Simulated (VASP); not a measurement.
Level of theory: PBEsol GGA, VASP's PBE PAW potentials (set 64) (plane waves; VASP).

VASP input:

File KPOINTS:
```
Automatic
0
G
  10 10 10
```

**INCAR**
```
EDIFF  =  1E-6   ! SCF stop (eV)
ENCUT  =  400   ! plane-wave cut-off (eV)
ALGO  =  Normal
ISIF  =  2
LCHARG  =  .False.
PREC  =  Accurate
GGA  =  PS
NELM  =  100   ! most electronic steps
ISMEAR  =  -1   ! Fermi-Dirac
SYSTEM  =  Li2Se
LMAXMIX  =  4
LREAL  =  .False.   ! projection in real space or not
LASPH  =  .True.
LWAVE  =  .False.
SIGMA  =  0.05
```

**POSCAR**
```
Li2Se
1
    0.0000000000     3.0000000000     3.0000000000
    3.0000000000     0.0000000000     3.0000000000
    3.0000000000     3.0000000000     0.0000000000
Li Se
2 1
Direct
  0.2721800000   0.2562080000   0.2240230000
  0.7373970000   0.7402040000   0.7662960000
 -0.0095760000   0.0035880000   0.0096810000
```

POTCAR, in this order: Li_sv Se (PBE.64 set). Program: vasp_std.

At this cut-off the stress carries a Pulay error, which pulls relaxed volumes low.

### Question
What does the run give for the energy per atom (σ→0), pressure, largest force?

### Answer

The energy per atom (σ→0) is -3.862 eV/atom and the pressure comes out as -2.42 GPa. The largest force comes out as 0.342 eV/Å.

**OSZICAR**
```
...
DAV:   7    -0.115813002694E+02    0.24030E-01   -0.15621E-01 13786   0.193E+00    0.709E-01
DAV:   8    -0.115849119057E+02   -0.36116E-02   -0.18631E-02 13172   0.103E+00    0.188E-01
DAV:   9    -0.115848853484E+02    0.26557E-04   -0.11651E-03 14186   0.200E-01    0.936E-02
DAV:  10    -0.115850591575E+02   -0.17381E-03   -0.25169E-04 11184   0.116E-01    0.343E-02
DAV:  11    -0.115850596909E+02   -0.53349E-06   -0.18873E-05 14138   0.350E-02    0.974E-03
DAV:  12    -0.115850609913E+02   -0.13004E-05   -0.28614E-06 11348   0.127E-02    0.162E-03
DAV:  13    -0.115850609377E+02    0.53623E-07   -0.23286E-07  6366   0.466E-03
   1 F= -.11585061E+02 E0= -.11585061E+02  d E =-.213691E-10
```

The structure is a typed Li2Se crystal (Fm-3m) whose atoms were moved at random off their ideal sites. This lowers the symmetry to P1 and causes the forces, which vanish by symmetry on the ideal sites. The cell was not relaxed at this level.
